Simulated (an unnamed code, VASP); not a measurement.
# GeH (H-GeGe-H chair, 1 layer) in two plane-wave programs, part 2 of 2

One calculation is typed for both programs; each brings its own data sets. How far apart do they land? Of the first pair: The structure shown is the start of the unnamed-code relaxation below; VASP solves that cell, so the two are compared at the walk's first step.

VASP 6.6.1 and the unnamed code.

So far: Set-up; the unnamed code: relaxation, PBE.

**3. VASP: single point, PBE, start cell, pair 1**

Level of this step: PBE; plane waves and PAW (H, Ge_d) (VASP).

The same cell, functional, mesh and smearing now go to VASP, with its own data sets.

Lines of VASP's logs that name or quote its potential files are left out.

File INCAR:

```
SYSTEM = GeH
PREC = Accurate
ENCUT = 410
EDIFF = 1E-06
NELM = 120
ISMEAR = -1
SIGMA = 0.05
LREAL = .FALSE.
ALGO = Normal
GGA = PE
NBANDS = 21
LORBIT = 11
LWAVE = .FALSE.
LCHARG = .FALSE.
ISIF = 2
LDIPOL = .TRUE.
IDIPOL = 3
DIPOL = 0.5 0.5 0.5
LVHAR = .TRUE.
LASPH = .TRUE.
GGA_COMPAT = .FALSE.
EFERMI = MIDGAP
NELMDL = -8
```

File POSCAR:

```
GeH
1.0
    3.9600000000      0.0000000000      0.0000000000
   -1.9800000000      3.4294610000      0.0000000000
    0.0000000000      0.0000000000     19.8200000000
H Ge
2 2
Direct
    0.6666667153      0.3333334305      0.4036326942
    0.3333333820      0.6666667638      0.5963673058
    0.6666667153      0.3333334305      0.4798183653
    0.3333333820      0.6666667638      0.5201816347
```

File KPOINTS:

```
Automatic mesh
0
Gamma
12 12 1
0 0 0
```

PAW data sets: H and Ge_d (PBE family, release 64).

Launch:

```sh
$ mpirun -np 1 vasp_std
```

Numbers of over 12 decimals in the logs are rounded to 6 here.

Output:

```text
[banner, memory and clock lines left out]
running    1 mpi-ranks, on    1 nodes
 distrk:  each k-point on    1 cores,    1 groups
 distr:  one band on    1 cores,    1 groups

 POSCAR found type information on POSCAR H Ge
 POSCAR found :  2 types and       4 ions
 LDA part: xc-table for (Slater+PW92), standard interpolation
 POSCAR, INCAR and KPOINTS ok, starting setup
 FFT: planning ... GRIDC
 FFT: planning ... GRID_SOFT
 FFT: planning ... GRID
 WAVECAR not read
 entering main loop
       N       E                     dE             d eps       ncg     rms          rms(c)
DAV:   1     0.170803696447E+03    0.17080E+03   -0.14299E+04   955   0.148E+03
DAV:   2     0.435426044562E+01   -0.16645E+03   -0.16112E+03  1035   0.301E+02
DAV:   3    -0.151082390947E+02   -0.19462E+02   -0.19391E+02  1053   0.122E+02
DAV:   4    -0.159391619649E+02   -0.83092E+00   -0.83043E+00   970   0.286E+01
DAV:   5    -0.159922960063E+02   -0.53134E-01   -0.53134E-01  1214   0.686E+00
DAV:   6    -0.159930772455E+02   -0.78124E-03   -0.78124E-03  1106   0.719E-01
DAV:   7    -0.159931172719E+02   -0.40026E-04   -0.40026E-04  1244   0.157E-01
DAV:   8    -0.159931183060E+02   -0.10341E-05   -0.10345E-05  1072   0.229E-02    0.546E+00
DAV:   9    -0.155661275224E+02    0.42699E+00   -0.17536E-01  1064   0.348E+00    0.308E+00
DAV:  10    -0.153562081407E+02    0.20992E+00   -0.45796E-01   975   0.436E+00    0.437E-01
DAV:  11    -0.153481335232E+02    0.80746E-02   -0.57173E-02  1052   0.248E+00    0.214E-01
DAV:  12    -0.153457970754E+02    0.23364E-02   -0.71098E-03  1044   0.553E-01    0.121E-01
DAV:  13    -0.153440550457E+02    0.17420E-02   -0.11373E-03  1109   0.243E-01    0.478E-02
DAV:  14    -0.153437519307E+02    0.30312E-03   -0.90375E-04  1232   0.169E-01    0.450E-02
[...]
DAV:  18    -0.153455210389E+02   -0.32208E-04   -0.20413E-05  1053   0.251E-02    0.109E-02
DAV:  19    -0.153455889189E+02   -0.67880E-04   -0.12481E-05   746   0.233E-02    0.288E-03
DAV:  20    -0.153456266420E+02   -0.37723E-04   -0.67376E-06   780   0.161E-02    0.341E-03
DAV:  21    -0.153456558951E+02   -0.29253E-04   -0.25944E-06   767   0.833E-03    0.115E-03
DAV:  22    -0.153456646401E+02   -0.87450E-05   -0.67338E-07   904   0.488E-03    0.114E-03
DAV:  23    -0.153456769565E+02   -0.12316E-04   -0.59824E-07   804   0.487E-03    0.140E-03
DAV:  24    -0.153456787271E+02   -0.17706E-05   -0.12946E-07   846   0.317E-03    0.295E-04
DAV:  25    -0.153456795643E+02   -0.83722E-06   -0.23164E-08   710   0.112E-03
   1 F= -.15345680E+02 E0= -.15345680E+02  d E =-.167589E-07
```

Parts of OUTCAR (step 3):

```text
ion  position               nearest neighbor table
   1  0.667  0.333  0.404-   3 1.51
   2  0.333  0.667  0.596-   4 1.51
   3  0.667  0.333  0.480-   1 1.51   4 2.42   4 2.42   4 2.42
   4  0.333  0.667  0.520-   2 1.51   3 2.42   3 2.42   3 2.42

  LATTYP: Found a hexagonal cell.
 ALAT       =     3.9600000000
 C/A-ratio  =     5.0050505051

 Subroutine GETGRP returns: Found 12 space group operations
 (whereof 12 operations were pure point group operations)

The static configuration has the point symmetry D_3d.

 Found     19 irreducible k-points:

   k-points           NKPTS =     19   k-points in BZ     NKDIM =     19   number of bands    NBANDS=     21

   dimension x,y,z NGX =    28 NGY =   28 NGZ =  140
   dimension x,y,z NGXF=    56 NGYF=   56 NGZF=  280

   ENCUT  =  410.0 eV  30.13 Ry    5.49 a.u.   6.54  6.54 32.72*2*pi/ulx,y,z

   NELECT =      30.0000    total number of electrons

 k-points in reciprocal lattice and weights: Automatic mesh
   0.00000000  0.00000000  0.00000000       0.007
   0.08333333  0.00000000  0.00000000       0.042
   0.16666667  0.00000000  0.00000000       0.042
   0.25000000  0.00000000  0.00000000       0.042
   0.33333333  0.00000000  0.00000000       0.042
   0.41666667  0.00000000  0.00000000       0.042
   0.50000000  0.00000000  0.00000000       0.021
   0.08333333  0.08333333  0.00000000       0.042
   0.16666667  0.08333333  0.00000000       0.083
[...]
0.33333333  0.25000000  0.00000000       0.083
   0.33333333  0.33333333  0.00000000       0.014

 dipolmoment           0.000000      0.000000      0.000000 electrons x Angstroem

 average (electrostatic) potential at core
       1 -39.8112       2 -39.8112       3 -81.6077       4 -81.6077

 E-fermi :  -2.1847

 k-point     1 :       0.0000    0.0000    0.0000
  band No.  band energies     occupation
    ...
     11     -14.4850      2.00000
     12      -9.6662      2.00000
     13      -5.8753      2.00000
     14      -2.9275      2.00000
     15      -2.9275      2.00000
     16      -1.4809      0.00000
     17       0.5767      0.00000
     18       1.1552      0.00000
     19       1.2047      0.00000
     20       1.2047      0.00000
    ...

 k-point     2 :       0.0833    0.0000    0.0000
  band No.  band energies     occupation
    ...
     11     -14.4097      2.00000
     12      -9.6607      2.00000
     13      -5.8767      2.00000
     14      -3.7945      2.00000
     15      -3.0997      2.00000
     16      -0.7269      0.00000
     17       0.6535      0.00000
     18       0.9089      0.00000
     19       1.4312      0.00000
     20       1.4867      0.00000
    ...

 k-point     3 :       0.1667    0.0000    0.0000
  band No.  band energies     occupation
    ...
     11     -14.1860      2.00000
     12      -9.6708      2.00000
     13      -5.8926      2.00000
     14      -5.0096      2.00000
     15      -3.4906      2.00000
     16      -0.3574      0.00000
     17       0.8435      0.00000
     18       1.1493      0.00000
     19       1.8993      0.00000
     20       2.1658      0.00000
    ...

  Total        1.1076243      1.1076246      1.4864547      0.0000000      0.0000000      0.0000000
  in kB        6.5929286      6.5929301      8.8478461      0.0000000      0.0000000      0.0000000
  external PRESSURE =       7.3445683 kB  Pullay stress =       0.0000000 kB

  energy-cutoff  :      410.00
  volume of cell :      269.17
      direct lattice vectors                 reciprocal lattice vectors
     3.960000000  0.000000000  0.000000000     0.252525253  0.145795505  0.000000000
    -1.980000000  3.429461000  0.000000000     0.000000000  0.291591011  0.000000000
     0.000000000  0.000000000 19.820000000     0.000000000  0.000000000  0.050454087

 POSITION                                       TOTAL-FORCE (eV/Angst)
 -----------------------------------------------------------------------------------
      1.98000      1.14315      8.00000        -0.000000      0.000000     -0.587125
      0.00000      2.28631     11.82000         0.000000      0.000000      0.587125
      1.98000      1.14315      9.51000         0.000000      0.000000      0.696608
      0.00000      2.28631     10.31000        -0.000000     -0.000000     -0.696608
 -----------------------------------------------------------------------------------
    total drift:                               -0.000000     -0.000391     -0.000000

  FREE ENERGIE OF THE ION-ELECTRON SYSTEM (eV)
  ---------------------------------------------------
  free  energy   TOTEN  =       -15.3456795643 eV

  energy  without entropy=      -15.3456795475  energy(sigma->0) =      -15.34567956

 vacuum level on the upper side and lower side of the slab         1.632         1.632

 total charge
# of ion       s       p       d       tot
------------------------------------------
    1        0.553   0.014   0.000   0.567
    2        0.553   0.014   0.000   0.567
    3        1.101   1.384  10.041  12.526
    4        1.101   1.384  10.041  12.526
--------------------------------------------------
tot          3.307   2.796  20.082  26.185

[... 3 further parts left out ...]
```

**4. Side by side**

Known differences besides the potentials themselves: the cutoff is 420 eV in the unnamed code and 410 eV in VASP. Total energies have different zeros and are not compared.

Forces (eV/Å; atoms numbered as in POSCAR):

```tsv
atom	unnamed code x, y, z	VASP x, y, z
H1	0.000, 0.000, -0.615	0.000, 0.000, -0.587
H2	0.000, 0.000, 0.615	0.000, 0.000, 0.587
Ge3	0.000, 0.000, 0.720	0.000, 0.000, 0.697
Ge4	0.000, 0.000, -0.720	0.000, 0.000, -0.697
```

The forces differ by 15 meV/Å r.m.s., which is 4.0 % of the r.m.s. force of 0.372 eV/Å (both taken over all components). Where the cell holds vacuum, a pressure given here is an average over it and none of the material.

**5. The unnamed code: relaxation, PBE**

This run makes the geometry at which the two programs are then compared.

The structure compared here is the end of the unnamed-code relaxation.

This is the run of step 2 again, met here at its other cell.

**6. VASP: single point, PBE, cell relaxed in part, pair 2**

The same cell, functional, mesh and smearing now go to VASP, with its own data sets.

INCAR: that of step 3 with these lines changed.

```diff
@@ -2,3 +2,3 @@
 PREC = Accurate
-ENCUT = 410
+ENCUT = 500
 EDIFF = 1E-06
```

File POSCAR:

```
GeH
1.0
    4.0709222635      0.0000000000      0.0000000000
   -2.0354611318      3.5255220970      0.0000000000
    0.0000000000      0.0000000000     19.8200000000
H Ge
2 2
Direct
    0.6666666666      0.3333333332      0.4031583605
    0.3333333332      0.6666666666      0.5968416413
    0.6666666666      0.3333333332      0.4814438546
    0.3333333332      0.6666666666      0.5185561472
```

KPOINTS is that of step 3.

Launch:

```sh
$ mpirun -np 1 vasp_std
```

Output:

```text
[... set-up lines as in an earlier step ...]
 entering main loop
       N       E                     dE             d eps       ncg     rms          rms(c)
DAV:   1     0.177567048717E+03    0.17757E+03   -0.15062E+04   944   0.162E+03
DAV:   2     0.549332432839E+01   -0.17207E+03   -0.16599E+03  1025   0.312E+02
DAV:   3    -0.150842600732E+02   -0.20578E+02   -0.20486E+02  1047   0.126E+02
DAV:   4    -0.159555801689E+02   -0.87132E+00   -0.87057E+00   972   0.293E+01
[...]
DAV:  23    -0.154120471133E+02   -0.91075E-05   -0.47866E-07   818   0.478E-03    0.105E-03
DAV:  24    -0.154120508812E+02   -0.37679E-05   -0.16831E-07   849   0.330E-03    0.177E-04
DAV:  25    -0.154120514715E+02   -0.59027E-06   -0.42436E-08   678   0.215E-03
   1 F= -.15412051E+02 E0= -.15412051E+02  d E =-.947697E-06
```

From OUTCAR (step 6):

```text
  Total       -0.0803262     -0.0803262     -0.1448101      0.0000000      0.0000000     -0.0000000
  in kB       -0.4524264     -0.4524264     -0.8156233      0.0000000      0.0000000     -0.0000000
  external PRESSURE =      -0.5734920 kB  Pullay stress =       0.0000000 kB

 POSITION                                       TOTAL-FORCE (eV/Angst)
 -----------------------------------------------------------------------------------
      2.03546      1.17517      7.99060        -0.000000     -0.000000      0.025791
     -0.00000      2.35035     11.82940         0.000000      0.000000     -0.025791
      2.03546      1.17517      9.54222        -0.000000     -0.000000     -0.017318
     -0.00000      2.35035     10.27778         0.000000      0.000000      0.017318
 -----------------------------------------------------------------------------------
    total drift:                                0.000000      0.000000     -0.000041

  FREE ENERGIE OF THE ION-ELECTRON SYSTEM (eV)
  ---------------------------------------------------
  free  energy   TOTEN  =       -15.4120514715 eV

  energy  without entropy=      -15.4120505238  energy(sigma->0) =      -15.41205100

[... 1 part as in an earlier step ...]

[... 2 further parts left out ...]
[key lines of the parts left out:]
E-fermi :  -2.8366
```

**7. Side by side**

What differs besides the data sets and the points named for the pairs above, as far as they apply: the cutoff is 420 eV in the unnamed code and 500 eV in VASP; the unnamed code's pressure holds a Pulay correction, VASP's none. Total energies have different zeros and are not compared.

Both answers:

```tsv
quantity	unnamed code	VASP	difference
pressure (GPa)	0.00	-0.06	+0.05
gap on the k mesh (eV)	1.007	1.013	-0.005
```

The largest component of a force difference here is 27 meV/Å. A gap on the mesh is an upper bound, since the band edges may lie between its points. Where the cell holds vacuum, a pressure given here is an average over it and none of the material.

**8. Summary of results**

* r.m.s. force difference (single point, PBE, start cell, pair 1): 4.0 % of the r.m.s. force
* r.m.s. force difference (single point, PBE, cell relaxed in part, pair 2): 15 meV/Å

In words: The r.m.s. force difference is 4.0 % of the r.m.s. force (single point, PBE, start cell, pair 1), beyond the 3 % picked in this series as the mark of a large difference. What causes the difference of the single point, PBE, start cell, pair 1 pair stays open here. What causes the difference of the single point, PBE, cell relaxed in part, pair 2 pair stays open here. Such differences can come from data sets, numerical settings and the points named under the comparisons, not from the functional's error against experiment.

[Lines on the potential files, build, host, timing and source positions are cut from VASP's logs without a mark.]

[Logs are printed without paths, hosts, clocks, repeated set-up lines and the standing remarks that a program may print on its own settings, such as how far it seeks lower states.]

[Hosts, paths, dates, database ids (printed as entryN), source tags and the programs' standing remarks are cut or masked in the printed files.]

[VASP runs that did not converge can be left out without a line of their own.]
